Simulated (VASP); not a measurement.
# ScHg (Pm-3m) in VASP: single point with r2SCAN

Aim: the single point of ScHg with r2SCAN.

All numbers are computed with VASP 6.6.1; they aren't measurements. Logs are shortened: lines on timing, memory, paths and dates and some standing lists are left out, and cuts for length are marked.

## Step 1: The cell of the first run

The structure is cubic, space group Pm-3m (No. 221). The conventional cell has a = 3.513 Å, b = 3.513 Å, c = 3.513 Å, α = 90.00°, β = 90.00°, γ = 90.00°. Sc (site symmetry m-3m) has 8 Hg at 3.04 Å and 6 Sc at 3.51 Å within 4.0 Å. Within 4.0 Å of Hg (site symmetry m-3m) lie 8 Sc at 3.04 Å and 6 Hg at 3.51 Å.

## Step 2: Single point, r2SCAN

POSCAR

```
ScHg
1.0
    3.5125480000      0.0000000000      0.0000000000
    0.0000000000      3.5125480000      0.0000000000
    0.0000000000      0.0000000000      3.5125480000
Sc Hg
1 1
Direct
    0.5000000000      0.5000000000      0.5000000000
    0.0000000000      0.0000000000      0.0000000000
```

INCAR.step1

```
SYSTEM = ScHg
  ALGO = Normal
  EDIFF = 1E-5
  ENCUT = 550
  GGA = PE
  GGA_COMPAT = .FALSE.
  ISMEAR = -1
  LASPH = .TRUE.
  LCHARG = .FALSE.
  LREAL = .FALSE.
  LWAVE = .TRUE.
  NBANDS = 18
  NELM = 120
  PREC = Accurate
  SIGMA = 0.0374
```

INCAR.step2

```
SYSTEM = ScHg
  ALGO = Normal
  EDIFF = 1E-6
  ENCUT = 550
  GGA_COMPAT = .FALSE.
  ISIF = 2
  ISMEAR = -1
  ISTART = 1
  LASPH = .TRUE.
  LCHARG = .FALSE.
  LMIXTAU = .TRUE.
  LREAL = .FALSE.
  LWAVE = .FALSE.
  METAGGA = R2SCAN
  NBANDS = 18
  NELM = 120
  PREC = Accurate
  SIGMA = 0.0374
```

KPOINTS

```
k-points
0
G
  10 10 10
  0 0 0
```

Potentials or basis: VASP PAW PBE potentials, release 64 (Sc_sv, Hg).

Launch:

```sh
$ cat potpaw_PBE.64/Sc_sv/POTCAR potpaw_PBE.64/Hg/POTCAR > POTCAR
$ cp INCAR.step1 INCAR
$ mpirun -np 1 vasp_std > vasp.out
$ cp INCAR.step2 INCAR
$ mpirun -np 1 vasp_std > vasp.out
```

OUTCAR:

```text
SYSTEM = ScHg
   EDIFF = 1E-6
   ENCUT = 550
   ISIF = 2
   ISMEAR = -1
   ISTART = 1
   LASPH = .TRUE.
   LREAL = .FALSE.
   METAGGA = R2SCAN
   NELM = 120
   PREC = Accurate

 ion  position               nearest neighbor table
   1  0.500  0.500  0.500-   2 3.04   2 3.04   2 3.04   2 3.04   2 3.04   2 3.04   2 3.04   2 3.04

   2  0.000  0.000  0.000-   1 3.04   1 3.04   1 3.04   1 3.04   1 3.04   1 3.04   1 3.04   1 3.04

  LATTYP: Found a simple cubic cell.
 ALAT       =     3.5125480000

  Lattice vectors:

 A1 = (   3.5125480000,   0.0000000000,   0.0000000000)
 A2 = (   0.0000000000,   3.5125480000,   0.0000000000)
 A3 = (   0.0000000000,   0.0000000000,   3.5125480000)

Analysis of symmetry for initial positions (statically):
=====================================================================
 Subroutine PRICEL returns:
 Original cell was already a primitive cell.

 Routine SETGRP: Setting up the symmetry group for a
 simple cubic supercell.

 Subroutine GETGRP returns: Found 48 space group operations
 (whereof 48 operations were pure point group operations)
 out of a pool of 48 trial point group operations.

The static configuration has the point symmetry O_h .

Analysis of symmetry for dynamics (positions and initial velocities):
=====================================================================
 Subroutine PRICEL returns:
 Original cell was already a primitive cell.

 Routine SETGRP: Setting up the symmetry group for a
 simple cubic supercell.

 Subroutine GETGRP returns: Found 48 space group operations
 (whereof 48 operations were pure point group operations)
 out of a pool of 48 trial point group operations.

The dynamic configuration has the point symmetry O_h .

 Subroutine INISYM returns: Found 48 space group operations
 (whereof 48 operations are pure point group operations),
 and found     1 'primitive' translations

----------------------------------------------------------------------------------------

                                     Primitive cell

  volume of cell :      43.3378

  direct lattice vectors                    reciprocal lattice vectors
     3.512548000  0.000000000  0.000000000     0.284693618  0.000000000  0.000000000
     0.000000000  3.512548000  0.000000000     0.000000000  0.284693618  0.000000000
     0.000000000  0.000000000  3.512548000     0.000000000  0.000000000  0.284693618

  length of vectors
     3.512548000  3.512548000  3.512548000     0.284693618  0.284693618  0.284693618

  position of ions in fractional coordinates (direct lattice)
     0.500000000  0.500000000  0.500000000
     0.000000000  0.000000000  0.000000000

  ion indices of the primitive-cell ions
   primitive index   ion index
                 1           1
                 2           2

----------------------------------------------------------------------------------------

 KPOINTS: k-points

Automatic generation of k-mesh.
 Grid dimensions read from file:
 generate k-points for:   10   10   10

 Generating k-lattice:

  Cartesian coordinates                     Fractional coordinates (reciprocal lattice)
     0.028469362  0.000000000  0.000000000     0.100000000  0.000000000  0.000000000
     0.000000000  0.028469362  0.000000000     0.000000000  0.100000000  0.000000000
     0.000000000  0.000000000  0.028469362     0.000000000  0.000000000  0.100000000

  Length of vectors
     0.028469362  0.028469362  0.028469362

  Shift w.r.t. Gamma in fractional coordinates (k-lattice)
     0.000000000  0.000000000  0.000000000

 Subroutine IBZKPT returns following result:
 ===========================================

 Found     56 irreducible k-points:

 Following reciprocal coordinates:
            Coordinates               Weight
  0.000000  0.000000  0.000000      1.000000
  0.100000  0.000000  0.000000      6.000000
  0.200000  0.000000  0.000000      6.000000
  0.300000  0.000000  0.000000      6.000000
  0.400000  0.000000  0.000000      6.000000
  0.500000  0.000000  0.000000      3.000000
[... 16 lines left out ...]
  0.200000  0.100000  0.100000     24.000000
  0.300000  0.100000  0.100000     24.000000
 [... further k-points ...]
   k-points           NKPTS =     56   k-points in BZ     NKDIM =     56   number of bands    NBANDS=     18
   number of dos      NEDOS =    301   number of ions     NIONS =      2
   total plane-waves  NPLWV =  21952
   dimension x,y,z NGX =    28 NGY =   28 NGZ =   28
   dimension x,y,z NGXF=    56 NGYF=   56 NGZF=   56
   ions per type =               1   1
   NGX,Y,Z   is equivalent  to a cutoff of  13.25, 13.25, 13.25 a.u.
   NGXF,Y,Z  is equivalent  to a cutoff of  26.50, 26.50, 26.50 a.u.
 SYSTEM =  ScHg
   PREC   = accura    normal or accurate (medium, high low for compatibility)
   ISTART =      1    job   : 0-new  1-cont  2-samecut
   ICHARG =      0    charge: 1-file 2-atom 10-const
   ISPIN  =      1    spin polarized calculation?
   LNONCOLLINEAR =      F non collinear calculations
   LSORBIT =      F    spin-orbit coupling
   LASPH  =      T    aspherical Exc in radial PAW
   ENCUT  =  550.0 eV  40.42 Ry    6.36 a.u.   6.72  6.72  6.72*2*pi/ulx,y,z
   NELM   =    120;   NELMIN=  2; NELMDL=  0     # of ELM steps
   EDIFF  = 0.1E-05   stopping-criterion for ELM
   LREAL  =      F    real-space projection
[... 7 lines left out ...]
   TEBEG  =    0.0;   TEEND  =   0.0 temperature during run
   PSTRESS=    0.0 pullay stress
   NELECT =      23.0000    total number of electrons
   NUPDOWN=      -1.0000    fix difference up-down
   EMIN   =  10.00;   EMAX   =-10.00  energy-range for DOS
   EFERMI =   0.00;   METHOD = LEGACY
   ISMEAR =    -1;   SIGMA  =   0.04  broadening in eV -4-tet -1-fermi 0-gaus
   EFERMI_NEDOS =   21; number of points for ismear=-14 and -15
   IALGO  =     38    algorithm
   IMIX   =      4    mixing-type and parameters
     AMIX     =   0.40;   BMIX     =  1.00
     AMIX_MAG =   1.60;   BMIX_MAG =  1.00
  volume/ion in A,a.u.               =      21.67       146.23
  Fermi-wavevector in a.u.,A,eV,Ry     =   1.325445  2.504729 23.902790  1.756806
  Thomas-Fermi vector in A             =   2.454906
   LORBIT       =      0    0 simple, 1 ext, 2 COOP (PROOUT), +10 PAW based schemes
   METAGGA = R2SCAN    functional components
   LHFCALC =     F    Hartree Fock is set to
   AEXX    =    0.0000 exact exchange contribution
   IVDW    =     0    specifies the selected vdW correction
   LEPSILON=     F    determine dielectric tensor
   LRPA    =     F    only Hartree local field effects (RPA)
 non-spin polarized calculation
  energy-cutoff  :      550.00
  volume of cell :       43.34
 maximum number of plane-waves:      1328
 NGX is ok and might be reduce to    28
   NGX = 13   NGY = 13   NGZ = 13

 number of electron      23.0000007 magnetization

 Free energy of the ion-electron system (eV)
  ---------------------------------------------------
  ext. energy  EPLUGINS =         0.00000000
  ---------------------------------------------------
  free energy    TOTEN  =       -61.73261433 eV

  energy without entropy =      -61.72362797  energy(sigma->0) =      -61.72812115

 E-fermi :   4.4565     XC(G=0): -11.7442

 val. band max:        4.4473508138   @ k =   0.2000   0.2000   0.0000
 cond. band min:       4.4605794028   @ k =   0.2000   0.2000   0.1000
 fundamental gap:      0.0132285890
 Fermi energy:         4.4565198462

 k-point     1 :       0.0000    0.0000    0.0000
  band No.  band energies     occupation
      1     -48.0259      2.00000
      2     -25.6214      2.00000
      3     -25.6214      2.00000
      4     -25.6214      2.00000
      5      -4.5784      2.00000
      6      -3.9566      2.00000
[... 10 lines left out ...]
     17       9.4227      0.00000
     18       9.4227      0.00000

 k-point     2 :       0.1000    0.0000    0.0000
  band No.  band energies     occupation
      1     -48.0251      2.00000
      2     -25.6323      2.00000
      3     -25.6207      2.00000
      4     -25.6207      2.00000
      5      -4.4342      2.00000
      6      -3.9392      2.00000
[... 10 lines left out ...]
     17       9.8881      0.00000
     18       9.8881      0.00000

 k-point     3 :       0.2000    0.0000    0.0000
  band No.  band energies     occupation
      1     -48.0230      2.00000
      2     -25.6606      2.00000
      3     -25.6188      2.00000
      4     -25.6188      2.00000
      5      -4.1059      2.00000
      6      -3.8933      2.00000
[... 10 lines left out ...]
     17      10.9482      0.00000
     18      10.9482      0.00000

 k-point     4 :       0.3000    0.0000    0.0000
  band No.  band energies     occupation
      1     -48.0204      2.00000
      2     -25.6954      2.00000
      3     -25.6164      2.00000
      4     -25.6164      2.00000
      5      -3.8734      2.00000
      6      -3.8354      2.00000
[... 10 lines left out ...]
     17      12.2880      0.00000
     18      12.2880      0.00000

 k-point     5 :       0.4000    0.0000    0.0000
  band No.  band energies     occupation
      1     -48.0183      2.00000
      2     -25.7233      2.00000
      3     -25.6145      2.00000
      4     -25.6145      2.00000
      5      -3.7875      2.00000
      6      -3.7462      2.00000
[... 10 lines left out ...]
     17      13.7486      0.00000
     18      13.7486      0.00000

 k-point     6 :       0.5000    0.0000    0.0000
  band No.  band energies     occupation
      1     -48.0175      2.00000
      2     -25.7340      2.00000
      3     -25.6138      2.00000
      4     -25.6138      2.00000
      5      -3.7689      2.00000
      6      -3.7021      2.00000
[... 307 lines left out ...]
 k-point    21 :       0.5000    0.5000    0.0000
  band No.  band energies     occupation
      1     -48.0099      2.00000
      2     -25.7149      2.00000
      3     -25.7149      2.00000
      4     -25.6024      2.00000
      5      -4.0039      2.00000
      6      -3.7920      2.00000
[... 10 lines left out ...]
     17       8.5978      0.00000
     18      10.2970      0.00000

 k-point    22 :       0.1000    0.1000    0.1000
  band No.  band energies     occupation
      1     -48.0235      2.00000
      2     -25.6324      2.00000
      3     -25.6297      2.00000
      4     -25.6297      2.00000
      5      -4.1480      2.00000
      6      -3.8411      2.00000
[... 10 lines left out ...]
     17       9.5301      0.00000
     18       9.5301      0.00000

 k-point    23 :       0.2000    0.1000    0.1000
  band No.  band energies     occupation
      1     -48.0214      2.00000
      2     -25.6585      2.00000
      3     -25.6288      2.00000
      4     -25.6277      2.00000
      5      -3.8747      2.00000
      6      -3.8010      2.00000
[... 10 lines left out ...]
     17      10.0513      0.00000
     18      10.4944      0.00000

 k-point    24 :       0.3000    0.1000    0.1000
  band No.  band energies     occupation
      1     -48.0189      2.00000
      2     -25.6926      2.00000
      3     -25.6257      2.00000
      4     -25.6253      2.00000
      5      -3.7501      2.00000
      6      -3.7229      2.00000
[... 10 lines left out ...]
     17      10.9032      0.00000
     18      11.6474      0.00000

 [... further k-points ...]

------------------------ aborting loop because EDIFF is reached ----------------------------------------

  FORCE on cell =-STRESS in cart. coord.  units (eV):
  Direction    XX          YY          ZZ          XY          YZ          ZX
  --------------------------------------------------------------------------------------
  -------------------------------------------------------------------------------------
  Total       -0.1691049     -0.1691049     -0.1691049     -0.0000000     -0.0000000     -0.0000000
  in kB       -6.2517264     -6.2517264     -6.2517264     -0.0000000     -0.0000000     -0.0000000
  external PRESSURE =      -6.2517264 kB  Pullay stress =       0.0000000 kB

 VOLUME and BASIS-vectors are now :
 -----------------------------------------------------------------------------
  energy-cutoff  :      550.00
  volume of cell :       43.34
      direct lattice vectors                 reciprocal lattice vectors
     3.512548000  0.000000000  0.000000000     0.284693618  0.000000000  0.000000000
     0.000000000  3.512548000  0.000000000     0.000000000  0.284693618  0.000000000
     0.000000000  0.000000000  3.512548000     0.000000000  0.000000000  0.284693618

 POSITION                                       TOTAL-FORCE (eV/Angst)
 -----------------------------------------------------------------------------------
      1.75627      1.75627      1.75627         0.000000      0.000000      0.000000
      0.00000      0.00000      0.00000         0.000000      0.000000      0.000000
 -----------------------------------------------------------------------------------
    total drift:                                0.000000      0.000000      0.000000

  FREE ENERGIE OF THE ION-ELECTRON SYSTEM (eV)
  ---------------------------------------------------
  free  energy   TOTEN  =       -61.7326143301 eV

  energy  without entropy=      -61.7236279665  energy(sigma->0) =      -61.72812115
```

It took 3.3 min on 1 thread of Intel Xeon 8481C, shared host; peak memory 0.2 GiB.

What came out:

```yaml
Free_energy: -61.7326 eV
Pressure: -0.6 GPa
Band_gap_on_the_k_mesh: zero (an odd number of electrons rules out a gap without spin polarisation)
```

Caveat: the PAW data sets were made with another functional, which shifts forces and pressure a little; spin-orbit coupling is left out, which moves the levels of the heavy elements.
